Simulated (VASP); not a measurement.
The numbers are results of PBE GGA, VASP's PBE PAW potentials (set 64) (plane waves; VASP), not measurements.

Input for VASP

**KPOINTS**
```
Automatic mesh
0
Gamma
8 8 8
0 0 0
```

INCAR:
```
SYSTEM = Mg2Ge
PREC = Accurate; ENCUT = 480; LREAL = F
LASPH = T
EDIFF = 1E-7; NELM = 100; ALGO = Normal
LMAXMIX = 4
ISMEAR = 0; SIGMA = 0.05
GGA = PE
IBRION = 2; NSW = 40; ISIF = 3
EDIFFG = -0.01; PSTRESS = 150
LWAVE = F; LCHARG = F
```

**POSCAR**
```
Mg2Ge
1.0
  0.0000000000   3.2044192910   3.2044192910
  3.2044192910   0.0000000000   3.2044192910
  3.2044192910   3.2044192910   0.0000000000
Mg Ge
2 1
direct
  0.2500000000   0.2500000000   0.2500000000
  0.7500000000   0.7500000000   0.7500000000
  1.0000000000   0.0000000000   0.0000000000
```

POTCAR, in this order: Mg Ge_d (PBE.64 set). Program: vasp_std.

Energy and stress use the plane-wave basis of the starting cell.

**Question.** Estimate the energy per atom (σ→0), volume per atom, band gap (on the k-mesh).

**Answer.** 
energy per atom (σ→0): -2.630 eV/atom
band gap (on the k-mesh): none (metal, semimetal or under 0.01 eV)
volume per atom: 18.04 Å^3/atom

File OSZICAR:
```
...
       N       E                     dE             d eps       ncg     rms          rms(c)
DAV:   1    -0.788969384135E+01    0.59738E-02   -0.33902E-03   939   0.115E+00    0.903E-02
DAV:   2    -0.788949775574E+01    0.19609E-03   -0.32728E-04   894   0.347E-01    0.448E-02
DAV:   3    -0.788944772256E+01    0.50033E-04   -0.61476E-05   929   0.131E-01    0.140E-02
DAV:   4    -0.788944326595E+01    0.44566E-05   -0.51021E-06   884   0.378E-02    0.498E-03
DAV:   5    -0.788944346252E+01   -0.19657E-06   -0.12099E-07   636   0.391E-03    0.164E-03
DAV:   6    -0.788944352035E+01   -0.57830E-07   -0.14127E-08   377   0.236E-03
   6 F= -.28223355E+01 E0= -.28221860E+01  d E =-.981179E-04
```

The compound is Mg2Ge in the antifluorite structure. This run relaxes it under an external pressure of 15 GPa. Symmetry was kept, so distortions that lower it aren't found.
